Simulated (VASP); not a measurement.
Output of a VASP run:

**OUTCAR**
```
 ion  position               nearest neighbor table
   1  0.000  0.000  0.000-   2 2.98   3 2.98   3 2.98   2 2.98   3 2.98   2 2.98
   2  0.333  0.667  0.249-   1 2.98   1 2.98   1 2.98
   3  0.667  0.333  0.751-   1 2.98   1 2.98   1 2.98
  LATTYP: Found a hexagonal cell.
 ALAT       =     4.2326526418
 C/A-ratio  =     1.6166746505
 Subroutine PRICEL returns:
 Original cell was already a primitive cell.
 Subroutine GETGRP returns: Found 12 space group operations
The static configuration has the point symmetry D_3d.
The dynamic configuration has the point symmetry D_3d.
 Subroutine INISYM returns: Found 12 space group operations
 Subroutine IBZKPT returns following result:
 Found     17 irreducible k-points:

 Following reciprocal coordinates:
            Coordinates               Weight
  0.000000  0.000000  0.000000      1.000000
  0.166667  0.000000  0.000000      6.000000
  0.333333 -0.000000  0.000000      6.000000
  0.500000  0.000000  0.000000      3.000000
  0.166667  0.166667  0.000000      6.000000
  0.333333  0.166667  0.000000     12.000000
  0.333333  0.333333  0.000000      2.000000
  0.000000  0.000000  0.333333      2.000000
  0.166667  0.000000  0.333333      6.000000
  0.000000  0.166667  0.333333      6.000000
  0.333333 -0.000000  0.333333      6.000000
 -0.000000  0.333333  0.333333      6.000000
  0.500000  0.000000  0.333333      6.000000
  0.166667  0.166667  0.333333     12.000000
  0.333333  0.166667  0.333333     12.000000
 -0.166667  0.500000  0.333333     12.000000
  0.333333  0.333333  0.333333      4.000000
   k-points           NKPTS =     17   k-points in BZ     NKDIM =     17   number of bands    NBANDS=     17
   number of dos      NEDOS =    301   number of ions     NIONS =      3
   total plane-waves  NPLWV =  37632
   dimension x,y,z NGX =    28 NGY =   28 NGZ =   48
   dimension x,y,z NGXF=    56 NGYF=   56 NGZF=   96
   ions per type =               1   2
   PREC   = accura    normal or accurate (medium, high low for compatibility)
   ISTART =      0    job   : 0-new  1-cont  2-samecut
   ICHARG =      2    charge: 1-file 2-atom 10-const
   ISPIN  =      1    spin polarized calculation?
   LNONCOLLINEAR =      F non collinear calculations
   LSORBIT =      F    spin-orbit coupling
   INIWAV =      1    electr: 0-lowe 1-rand  2-diag
   ENCUT  =  400.0 eV  29.40 Ry    5.42 a.u.   6.90  6.90 11.16*2*pi/ulx,y,z
   NELM   =    100;   NELMIN=  2; NELMDL= -5     # of ELM steps
   EDIFF  = 0.1E-05   stopping-criterion for ELM
   LREAL  =      F    real-space projection
   NLSPLINE    = F    spline interpolate recip. space projectors
   LMAXMIX     =    4 max onsite mixed and CHGCAR
   VOSKOWN=      0    Vosko Wilk Nusair interpolation
   EDIFFG = -.2E-01   stopping-criterion for IOM
   NSW    =     60    number of steps for IOM
   NBLOCK =      1;   KBLOCK =     60    inner block; outer block
   IBRION =      2    ionic relax: 0-MD 1-quasi-New 2-CG
   NFREE  =      1    steps in history (QN), initial steepest desc. (CG)
   ISIF   =      3    stress and relaxation
   ISYM   =      2    0-nonsym 1-usesym 2-fastsym
   TEIN   =    0.0    initial temperature
   TEBEG  =    0.0;   TEEND  =   0.0 temperature during run
   SMASS  =  -3.00    Nose mass-parameter (am)
   PSTRESS=    0.0 pullay stress
   NELECT =      26.0000    total number of electrons
   EFERMI =   0.00;   METHOD = LEGACY
   ISMEAR =     0;   SIGMA  =   0.05  broadening in eV -4-tet -1-fermi 0-gaus
   IALGO  =     38    algorithm
   LDIAG  =      T    sub-space diagonalisation (order eigenvalues)
   IMIX   =      4    mixing-type and parameters
     AMIX     =   0.40;   BMIX     =  1.00
     AMIX_MAG =   1.60;   BMIX_MAG =  1.00
     AMIN     =   0.10
   METAGGA = R2SCAN    functional components
   VOSKOWN =     0    Vosko Wilk Nusair interpolation
   LHFCALC =     F    Hartree Fock is set to
   LHFONE  =     F    Hartree Fock one center treatment
   AEXX    =    0.0000 exact exchange contribution
...
```

### OSZICAR
```
...
DAV:   9    -0.713532251325E+02   -0.26111E-05   -0.14702E-06   449   0.125E-02    0.776E-04
DAV:  10    -0.713532255936E+02   -0.46108E-06   -0.33044E-07   296   0.574E-03
   5 F= -.71353226E+02 E0= -.71353226E+02  d E =-.223484E-02
       N       E                     dE             d eps       ncg     rms          rms(c)
DAV:   1    -0.713686153645E+02   -0.15390E-01   -0.15224E+00   578   0.962E+00    0.135E+00
DAV:   2    -0.713564378795E+02    0.12177E-01   -0.82207E-02   619   0.314E+00    0.411E-01
DAV:   3    -0.713554261703E+02    0.10117E-02   -0.58223E-03   669   0.705E-01    0.327E-01
DAV:   4    -0.713537064547E+02    0.17197E-02   -0.28537E-03   607   0.442E-01    0.122E-01
DAV:   5    -0.713534876360E+02    0.21882E-03   -0.20835E-03   582   0.446E-01    0.517E-02
DAV:   6    -0.713546071262E+02   -0.11195E-02   -0.86614E-04   581   0.290E-01    0.353E-02
DAV:   7    -0.713546735356E+02   -0.66409E-04   -0.46638E-05   694   0.687E-02    0.657E-03
DAV:   8    -0.713546693147E+02    0.42209E-05   -0.76797E-06   604   0.301E-02    0.475E-03
DAV:   9    -0.713546756311E+02   -0.63164E-05   -0.62500E-06   588   0.261E-02    0.124E-03
DAV:  10    -0.713546789422E+02   -0.33111E-05   -0.16863E-06   448   0.135E-02    0.876E-04
DAV:  11    -0.713546788955E+02    0.46727E-07   -0.11235E-07   292   0.288E-03
   6 F= -.71354679E+02 E0= -.71354679E+02  d E =-.368814E-02
       N       E                     dE             d eps       ncg     rms          rms(c)
DAV:   1    -0.713551333474E+02   -0.45441E-03   -0.43468E-02   578   0.162E+00    0.223E-01
DAV:   2    -0.713547555434E+02    0.37780E-03   -0.23293E-03   628   0.529E-01    0.670E-02
DAV:   3    -0.713547378958E+02    0.17648E-04   -0.17347E-04   643   0.122E-01    0.536E-02
DAV:   4    -0.713546856989E+02    0.52197E-04   -0.82653E-05   607   0.749E-02    0.195E-02
DAV:   5    -0.713546926478E+02   -0.69489E-05   -0.58313E-05   581   0.748E-02    0.888E-03
DAV:   6    -0.713547094108E+02   -0.16763E-04   -0.22575E-05   581   0.467E-02    0.592E-03
DAV:   7    -0.713547122033E+02   -0.27924E-05   -0.11980E-06   470   0.112E-02    0.995E-04
DAV:   8    -0.713547118514E+02    0.35182E-06   -0.16649E-07   307   0.416E-03
   7 F= -.71354712E+02 E0= -.71354712E+02  d E =-.372110E-02
       N       E                     dE             d eps       ncg     rms          rms(c)
DAV:   1    -0.713620899268E+02   -0.73777E-02   -0.49981E-01   580   0.528E+00    0.633E-01
DAV:   2    -0.713565251671E+02    0.55648E-02   -0.12989E-02   628   0.128E+00    0.274E-01
DAV:   3    -0.713557354703E+02    0.78970E-03   -0.23552E-03   688   0.414E-01    0.182E-01
DAV:   4    -0.713547604629E+02    0.97501E-03   -0.11480E-03   627   0.307E-01    0.402E-02
DAV:   5    -0.713549878278E+02   -0.22736E-03   -0.97052E-04   582   0.297E-01    0.299E-02
DAV:   6    -0.713552879878E+02   -0.30016E-03   -0.35180E-04   589   0.178E-01    0.162E-02
DAV:   7    -0.713553172817E+02   -0.29294E-04   -0.99200E-06   616   0.279E-02    0.860E-03
DAV:   8    -0.713553405134E+02   -0.23232E-04   -0.90755E-06   583   0.281E-02    0.396E-03
DAV:   9    -0.713553488602E+02   -0.83468E-05   -0.51671E-06   587   0.220E-02    0.146E-03
DAV:  10    -0.713553432680E+02    0.55922E-05   -0.24462E-06   615   0.166E-02    0.167E-03
DAV:  11    -0.713553489535E+02   -0.56855E-05   -0.99653E-07   449   0.112E-02    0.635E-04
DAV:  12    -0.713553482836E+02    0.66993E-06   -0.81417E-08   296   0.314E-03
   8 F= -.71355348E+02 E0= -.71355348E+02  d E =-.636432E-03
```

File OUTCAR:
```
------------------------ aborting loop because EDIFF is reached ----------------------------------------
  FORCE on cell =-STRESS in cart. coord.  units (eV):
  Direction    XX          YY          ZZ          XY          YZ          ZX
  --------------------------------------------------------------------------------------
  Total       -0.0317906     -0.0317906      0.0064228     -0.0000000     -0.0000000      0.0000000
  in kB       -0.4533029     -0.4533029      0.0915833     -0.0000000     -0.0000000      0.0000000
  external PRESSURE =      -0.2716742 kB  Pullay stress =       0.0000000 kB
  volume of cell :      112.36
      direct lattice vectors                 reciprocal lattice vectors
     2.142826340 -3.711484390 -0.000000000     0.233336687 -0.134716989  0.000000000
     2.142826340  3.711484390  0.000000000     0.233336687  0.134716989 -0.000000000
    -0.000000000  0.000000000  7.064095991     0.000000000 -0.000000000  0.141560930
 POSITION                                       TOTAL-FORCE (eV/Angst)
 -----------------------------------------------------------------------------------
      0.00000     -0.00000     -0.00000         0.000000      0.000000      0.000000
      2.14283      1.23716      1.71613        -0.000000     -0.000000     -0.005067
      2.14283     -1.23716      5.34797         0.000000      0.000000      0.005067
 -----------------------------------------------------------------------------------
    total drift:                               -0.000000      0.000000      0.000000
  FREE ENERGIE OF THE ION-ELECTRON SYSTEM (eV)
  ---------------------------------------------------
  free  energy   TOTEN  =       -71.3553482836 eV

  energy  without entropy=      -71.3553482836  energy(sigma->0) =      -71.35534828

 reached required accuracy - stopping structural energy minimisation
```
(Selected blocks of OUTCAR.)

### POSCAR
```
CdI2
1
    2.1163261968    -3.6655847848    -0.0000000000
    2.1163261968     3.6655847848     0.0000000000
    0.0000000000     0.0000000000     6.8428222304
Cd I
1 2
Direct
  0.0000000000   1.0000000000   0.0000000000
  0.3333330000   0.6666670000   0.2485820854
  0.6666670000   0.3333330000   0.7514179146
```

Question: Reconstruct the remaining input files.

Answer: This is not unique; one that fits is the input of the run itself, r2SCAN meta-GGA, plane waves, VASP's PBE PAW potentials (set 64).

### KPOINTS
```
Automatic mesh
0
G
6 6 3
0 0 0
```

### INCAR
```
SYSTEM = CdI2
PREC = Accurate
ENCUT = 400
EDIFF = 1E-6
NELM = 100
ALGO = Normal
LREAL = .FALSE.
LASPH = .TRUE.
ISMEAR = 0
SIGMA = 0.05
METAGGA = R2SCAN
LMIXTAU = .TRUE.
LMAXMIX = 4
LWAVE = .FALSE.
LCHARG = .FALSE.
IBRION = 2
ISIF = 3
NSW = 60
EDIFFG = -0.02
```

POTCAR, in this order: Cd I (PBE.64 set). Program: vasp_std.

Energy and stress use the plane-wave basis of the starting cell.

The compound is CdI2 in the 1T layered structure. This run relaxes it. Symmetry was kept, so distortions that lower it aren't found. The start is the result of an earlier pass.
